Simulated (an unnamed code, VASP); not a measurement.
**H2S in two plane-wave programs**

Aim: how closely do two programs agree when they are given the same cell, functional and k mesh? The structure shown is the end of the VASP relaxation below.

Program: the unnamed code. Level of theory: plane waves, with VASP 6.6.1 beside it; single point at PBE with D3(BJ) and single point at r2SCAN with rVV10. Results are calculated unless marked as measured.

## Step 1: The starting structure

The cell holds 3 atoms: 1 S and 2 H. Cell: a = 10.000 Å, b = 12.500 Å, c = 12.000 Å, α = 90.0°, β = 90.0°, γ = 90.0°. Vacuum lies along a, b and c.

As a file:

```xyz
3
Lattice="10.0000 0.0000 0.0000 0.0000 12.5000 0.0000 0.0000 0.0000 12.0000" Properties=species:S:1:pos:R:3
S     5.0000    6.2500    6.4738
H     5.0000    7.2177    5.5333
H     5.0000    5.2823    5.5333
```

## Step 2: VASP: relaxation, PBE with D3(BJ)

This run makes the geometry at which the two programs are then compared.

Lines of VASP's logs that name or quote its potential files are left out.

INCAR reads:

```
SYSTEM = H2S
PREC = Normal
ENCUT = 400
EDIFF = 1E-05
NELM = 120
ISMEAR = 0
SIGMA = 0.01
LREAL = .FALSE.
ALGO = Normal
GGA = PE
IVDW = 12
NBANDS = 10
LORBIT = 11
LWAVE = .FALSE.
LCHARG = .FALSE.
NCORE = 4
IBRION = 2
NSW = 60
ISIF = 2
EDIFFG = -0.03
POTIM = 0.4
MAXMIX = 40
ISYM = 0
```

POSCAR reads:

```
H2S
1.0
   10.0000000000      0.0000000000      0.0000000000
    0.0000000000     12.5000000000      0.0000000000
    0.0000000000      0.0000000000     12.0000000000
S H
1 2
Direct
    0.5000000000      0.5000000000      0.5383000000
    0.5000000000      0.5779440000      0.4617000000
    0.5000000000      0.4220560000      0.4617000000
```

KPOINTS reads:

```
Automatic mesh
0
Gamma
1 1 1
0 0 0
```

PAW data sets: S and H (PBE family, release 64).

Run with:

```bash
$ mpirun -np 4 vasp_gam
```

Numbers of over 12 decimals in the logs are rounded to 6 here.

Log:

```text
[banner, memory and clock lines left out]
running    4 mpi-ranks, on    1 nodes
 distrk:  each k-point on    4 cores,    1 groups
 distr:  one band on    4 cores,    1 groups

 POSCAR found type information on POSCAR S H
 POSCAR found :  2 types and       3 ions
 LDA part: xc-table for (Slater+PW92), standard interpolation
 POSCAR, INCAR and KPOINTS ok, starting setup
 FFT: planning ... GRIDC
 FFT: planning ... GRID_SOFT
 FFT: planning ... GRID
 WAVECAR not read
 entering main loop
       N       E                     dE             d eps       ncg     rms          rms(c)
DAV:   1     0.662376728602E+02    0.66238E+02   -0.12823E+03    20   0.292E+02
DAV:   2     0.143225371109E+02   -0.51915E+02   -0.51236E+02    38   0.454E+01
DAV:   3    -0.109116512052E+02   -0.25234E+02   -0.25209E+02    30   0.555E+01
DAV:   4    -0.117393689952E+02   -0.82772E+00   -0.82769E+00    32   0.137E+01
DAV:   5    -0.117412998359E+02   -0.19308E-02   -0.19308E-02    30   0.718E-01    0.109E+01
DAV:   6    -0.113450078323E+02    0.39629E+00   -0.50919E-01    32   0.310E+00    0.614E+00
DAV:   7    -0.111878642556E+02    0.15714E+00   -0.52249E-01    30   0.320E+00    0.117E+00
DAV:   8    -0.111791244304E+02    0.87398E-02   -0.20031E-02    28   0.870E-01    0.493E-01
DAV:   9    -0.111793713483E+02   -0.24692E-03   -0.17335E-03    28   0.218E-01    0.202E-01
DAV:  10    -0.111813473662E+02   -0.19760E-02   -0.19124E-03    20   0.227E-01    0.675E-02
DAV:  11    -0.111835059280E+02   -0.21586E-02   -0.82521E-04    22   0.132E-01    0.978E-02
DAV:  12    -0.111861565787E+02   -0.26507E-02   -0.77568E-04    20   0.104E-01    0.208E-02
DAV:  13    -0.111873960116E+02   -0.12394E-02   -0.10891E-04    22   0.456E-02    0.109E-02
DAV:  14    -0.111889320171E+02   -0.15360E-02   -0.23336E-04    20   0.557E-02    0.906E-03
DAV:  15    -0.111892709766E+02   -0.33896E-03   -0.28175E-05    24   0.210E-02    0.111E-02
DAV:  16    -0.111896054512E+02   -0.33447E-03   -0.41941E-05    20   0.249E-02    0.109E-02
DAV:  17    -0.111896299283E+02   -0.24477E-04   -0.13898E-06    32   0.470E-03    0.506E-03
DAV:  18    -0.111896786676E+02   -0.48739E-04   -0.23829E-06    20   0.675E-03    0.850E-03
DAV:  19    -0.111896831326E+02   -0.44650E-05   -0.87309E-08    38   0.148E-03
   1 F= -.11211777E+02 E0= -.11211777E+02  d E =-.112118E+02
[...]
2 F= -.11212455E+02 E0= -.11212455E+02  d E =-.678064E-03
[...]
3 F= -.11215282E+02 E0= -.11215282E+02  d E =-.350496E-02
[...]
4 F= -.11215605E+02 E0= -.11215605E+02  d E =-.322509E-03
 trial-energy change:   -0.000323  1 .order   -0.000327   -0.000377   -0.000277
 step:   3.3982(harm=  3.3982)  dis= 0.00883  next Energy=   -11.215990 (dE=-0.708E-03)
 bond charge predicted
       N       E                     dE             d eps       ncg     rms          rms(c)
DAV:   1    -0.111938936191E+02   -0.38901E-03   -0.32969E-02    20   0.131E+00    0.723E-02
DAV:   2    -0.111938807947E+02    0.12824E-04   -0.62542E-04    20   0.171E-01    0.695E-03
DAV:   3    -0.111938874379E+02   -0.66432E-05   -0.24015E-05    22   0.339E-02
   5 F= -.11215985E+02 E0= -.11215985E+02  d E =-.703360E-03
 curvature:  -1.75 expect dE=-0.246E-05 dE for cont linesearch -0.888E-07
 trial: gam=-0.01673 g(F)=  0.141E-05 g(S)=  0.000E+00 ort = 0.467E-05 (trialstep = 0.140E+01)
 search vector abs. value=  0.137E-05
 reached required accuracy - stopping structural energy minimisation
```

Parts of OUTCAR (step 2):

```text
ion  position               nearest neighbor table
   1  0.500  0.500  0.538-   2 1.34   3 1.34
   2  0.500  0.578  0.462-   1 1.34
   3  0.500  0.422  0.462-   1 1.34

 Found      1 irreducible k-points:

   k-points           NKPTS =      1   k-points in BZ     NKDIM =      1   number of bands    NBANDS=     10

   dimension x,y,z NGX =    50 NGY =   64 NGZ =   60
   dimension x,y,z NGXF=   100 NGYF=  128 NGZF=  120

   ENCUT  =  400.0 eV  29.40 Ry    5.42 a.u.  16.31 20.38 19.57*2*pi/ulx,y,z

   NELECT =       8.0000    total number of electrons

 k-points in reciprocal lattice and weights: Automatic mesh
   0.00000000  0.00000000  0.00000000       1.000

 Edisp (eV)   -0.02209

 average (electrostatic) potential at core
       1 -96.1814       2 -43.0978       3 -43.0978

 E-fermi :  -6.0207

 k-point     1 :       0.0000    0.0000    0.0000
  band No.  band energies     occupation
      1     -18.3646      2.00000
      2     -10.7788      2.00000
      3      -8.9485      2.00000
      4      -6.1266      2.00000
      5      -0.8026      0.00000
      6      -0.5111      0.00000
      7       0.3862      0.00000
      8       0.6243      0.00000
      9       0.7375      0.00000
    ...

 Edisp (eV)   -0.02210

  Total      -0.11430    -0.11633    -0.12324     0.00000    -0.00001     0.00000
  in kB      -0.12209    -0.12425    -0.13163     0.00000    -0.00001     0.00000
  external pressure =       -0.13 kB  Pullay stress =        0.00 kB

  energy-cutoff  :      400.00
  volume of cell :     1500.00
      direct lattice vectors                 reciprocal lattice vectors
    10.000000000  0.000000000  0.000000000     0.100000000  0.000000000  0.000000000
     0.000000000 12.500000000  0.000000000     0.000000000  0.080000000  0.000000000
     0.000000000  0.000000000 12.000000000     0.000000000  0.000000000  0.083333333

 POSITION                                       TOTAL-FORCE (eV/Angst)
 -----------------------------------------------------------------------------------
      5.00000      6.25000      6.47382        -0.000000     -0.000007     -0.003977
      5.00000      7.21770      5.53329         0.000000     -0.002526      0.001986
      5.00000      5.28230      5.53329         0.000000      0.002533      0.001991
 -----------------------------------------------------------------------------------
    total drift:                               -0.000000     -0.000002     -0.001849

  FREE ENERGIE OF THE ION-ELECTRON SYSTEM (eV)
  ---------------------------------------------------
  free  energy   TOTEN  =       -11.2159854954 eV

  energy  without entropy=      -11.2159854954  energy(sigma->0) =      -11.21598550

 reached required accuracy - stopping structural energy minimisation

 total charge
# of ion       s       p       d       tot
------------------------------------------
    1        1.335   2.443   0.000   3.778
    2        0.561   0.035   0.000   0.596
    3        0.561   0.035   0.000   0.596
--------------------------------------------------
tot          2.457   2.513   0.000   4.970
```

## Step 3: unnamed code: single point, PBE with D3(BJ)

The unnamed code runs on its default PAW (the set named soft_2) files.

The same cell, functional, mesh and smearing now go to the unnamed code, which takes its cutoff from its data sets.

input.yaml reads:

```yaml
crystal:
  lattice:
    - [10.0, 0.0, 0.0]
    - [0.0, 12.5, 0.0]
    - [0.0, 0.0, 12.0]
  atoms:
    - { symbol: S, position: [0.5, 0.50000001, 0.5394851] }
    - { symbol: H, position: [0.5, 0.57741618, 0.46110745] }
    - { symbol: H, position: [0.5, 0.42258382, 0.46110745] }
hamiltonian:
  xc: pbe
  pseudopotentials: { kind: paw }
  dispersion: d3bj
kpoints:
  mp_grid: { grid: [1, 1, 1] }
scf:
  occupations: { method: gaussian, width: 0.01 }
  n_extra_bands: 4
output:
  forces: true
  eigenvalues: true
```

Run with:

```bash
$ dft run input.yaml --threads 4 --pin off --max-ram 9216MiB --backend cpu --events-out ev --progress --plain --runs-dir out
```

Log:

```text
scf.n_extra_bands = 4 over 4 filled bands (N_el = 8.0): the run solves 8 bands
Engine: dft, aarch64-unknown-linux-gnu
Pseudopotentials: kind: paw
Pseudopotential: S, paw, valence charge 6, recommended cutoff 420 eV (normal), S.paw
Pseudopotential: H, paw, valence charge 1, recommended cutoff 420 eV (normal), H.paw
Functional definition: PBE
  parameter kappa = 0.804
  parameter beta = 0.066725
  exchange = pbe_x(kappa = kappa, mu = beta*pi^2/3)
  correlation = pbe_c(beta = beta)
Crystal: 3 atoms, lattice volume = 1500.000 Å³
Basis set: ecut = 420 eV, 29265 PW (Γ), exchange–correlation on 144×180×162 points (8 copies of the dense FFT grid, shifted against one another)
Bands: 8, of which v1, the nominal top of the filled ones, is band 4 counted from 1 (3 counted from 0)
Symmetry: 4 space group operations
Space group: Pmm2 (ITA 25), of the structure as read, at distance tolerance 1.1e-4 Å
k-points: 1
Non-local potential: S, projectors of the file, l = 0: 2, l = 1: 2, l = 2: 2
Non-local potential: H, projectors of the file, l = 0: 2, l = 1: 1
PAW form: soft (Blöchl's): semilocal exchange-correlation on the pseudo side does not see the compensation charge
PAW one-centre angular grid: S, 110 points (default); XC on 64 Gauss nodes
PAW one-centre angular grid: H, 110 points (default); XC on 64 Gauss nodes
Initial density: superposition of atomic densities (neutral atoms: chi_scale 0, normalization atom), corrected by the library's trained network
Initial wavefunctions: pseudopotential atomic-orbital guess
Functional: x = pbe(κ = 0.804, μ = 0.219515), c = pbe(β = 0.066725)
SCF iter   1: F=—  HF=-934.109165 eV  |F-HF|=—  |Δ(HF+E_count)|=         —  Δρ=4.33e-4  dr2=3.59e-3  ethr=1.77e-3  ⟨swp⟩=9.0  Hψ=94  notcnv=0
preconditioner: auto → Resta (q_TF=auto, 1.140 Å⁻¹)  ε∞=1.1  [insulator: Δε(μ)=5.248 eV  Ē_g=8.467 eV  σ=0.010 eV  W_gap=1.00  n_scr=34 (ndim 8)  ℏωp=2.3 eV  f_vac=0.873  D(μ)=0.00/eV (n_scr^D=0)  ε∞_Penn≈1.1  vacuum switching on, ρ_ref=5.2e-3 e/Å³]
SCF iter   2: F=—  HF=-934.112533 eV  |F-HF|=—  |Δ(HF+E_count)|=   3.37e-3  Δρ=2.20e-4  dr2=9.52e-4  ethr=4.49e-5  ⟨swp⟩=3.0  Hψ=24  notcnv=0
SCF iter   3: F=—  HF=-934.115692 eV  |F-HF|=—  |Δ(HF+E_count)|=   3.16e-3  Δρ=1.34e-4  dr2=4.56e-4  ethr=1.19e-5  ⟨swp⟩=7.0  Hψ=29  notcnv=0
SCF iter   4: F=—  HF=-934.115547 eV  |F-HF|=—  |Δ(HF+E_count)|=   1.45e-4  Δρ=4.01e-5  dr2=3.21e-5  ethr=5.70e-6  ⟨swp⟩=4.0  Hψ=15  notcnv=0
SCF iter   5: F=—  HF=-934.115686 eV  |F-HF|=—  |Δ(HF+E_count)|=   1.39e-4  Δρ=1.48e-5  dr2=4.42e-6  ethr=4.02e-7  ⟨swp⟩=4.0  Hψ=20  notcnv=0
SCF iter   6: F=—  HF=-934.115687 eV  |F-HF|=—  |Δ(HF+E_count)|=   1.24e-6  Δρ=4.65e-6  dr2=5.14e-7  ethr=5.52e-8  ⟨swp⟩=3.0  Hψ=15  notcnv=0
SCF iter   7: F=-934.115687 eV  HF=-934.115688 eV  |F-HF|=1.72e-8  |Δ(HF+E_count)|=   2.29e-8  Δρ=1.11e-6  dr2=2.60e-8  ethr=1.25e-9  ⟨swp⟩=12.0  Hψ=62  notcnv=0
SCF 1 converged in 7 iterations: F = -934.115687 eV  dr2 = 2.60e-8
  greatest PAW one-centre occupation: 0.861 electrons in one spin orbital (limit 2), on the S atom at site 0 (counted from 0), in its partial waves of l = 0
SCF converged after 7 iterations
Free energy (F): -934.115687 eV
Harris-Foulkes:  -934.115688 eV  (|F-HF|=1.72e-8)
Internal energy: -934.115687 eV  (E = F + TS)
E sigma→0 (E₀):  -934.115687 eV
Fermi energy:    -3.449048 eV
--- Per-component energies (eV) ---
  E_band       = -88.317170
  E_kinetic    = 132.182546
  E_local      = -675.143663  (includes V_loc(G=0)·N_el)
  E_nonlocal   = 31.930645
  E_hartree    = 268.878601
  E_xc         = -113.728215
  E_vxc        = -108.678514  (∫ρ·V_xc dr)
  E_paw        = -601.466517  (= ΣΔE_a)
  E_vpaw       = -6.361620  (= ΣTr[D̂ρ^β])
  E_aug_tail   = -0.002388  (compensation charges beyond the density's cutoff)
  E_ewald      = 23.255401
  E_disp       = -0.022099  (pairwise vdW)
  E_smearing   = -0.000000  (= −TS)
  E_closure    = -0.000000  (closes the sum)
  Σ components = -934.115687   (vs F -934.115687, Δ=0.00e0)
--- Forces (eV/Å), atoms counted from 1 ---
  atom   1  S      0.00000000     0.00000000     0.07684753
  atom   2  H      0.00000000     0.03407077    -0.03834179
  atom   3  H      0.00000000    -0.03407077    -0.03834179
  max |Σ_I F_I| component: 1.64e-4 eV/Å
--- Band table (eV) ---
  k-point 0: bands = ["-18.3675", "-10.7777", "-8.9112", "-6.1022", "-0.7959", "-0.5046", "0.4405", "0.6240"]
```

Run time: 1.5 s. Hardware: 4 threads of Arm Neoverse V1, shared host; peak memory 0.76 GiB.

## Step 4: Differences

Known differences besides the PAW data sets themselves: the cutoff is 420 eV in the unnamed code and 400 eV in VASP (PREC = Normal); VASP leaves aspherical gradient terms in its spheres out (LASPH is not set), the unnamed code keeps them. Total energies have different zeros and are not compared.

Compared:

| quantity | unnamed code | VASP | difference |
| --- | --- | --- | --- |
| gap on the k mesh (eV) | 5.306 | 5.324 | -0.018 |

At this near-relaxed geometry the largest component of a force difference is 81 meV/Å.

## Step 5: Looking for the cause

The difference is large enough to ask for its cause, so further runs change the set-up of one program at a time, as the table lists.

| run | r.m.s. force difference (meV/Å) |
| --- | --- |
| as above | 37 |
| unnamed code's larger PAW set (cutoff 1000 eV) | 30 |
| norm-conserving potentials (cutoff 980 eV) | 21 |

Wall times of the further runs, in the table's order: the unnamed code 6.5 s and the unnamed code 4 s, on 4 threads of Arm Neoverse V1, shared host.

(Continued in part 2 of 2.)

[Lines on the potential files, build, host, timing and source positions are cut from VASP's logs without a mark.]

[Logs are printed without paths, hosts, clocks, repeated set-up lines and the standing remarks that a program may print on its own settings, such as how far it seeks lower states.]

[Hosts, paths, dates, database ids (printed as entryN), source tags and the programs' standing remarks are cut or masked in the printed files.]
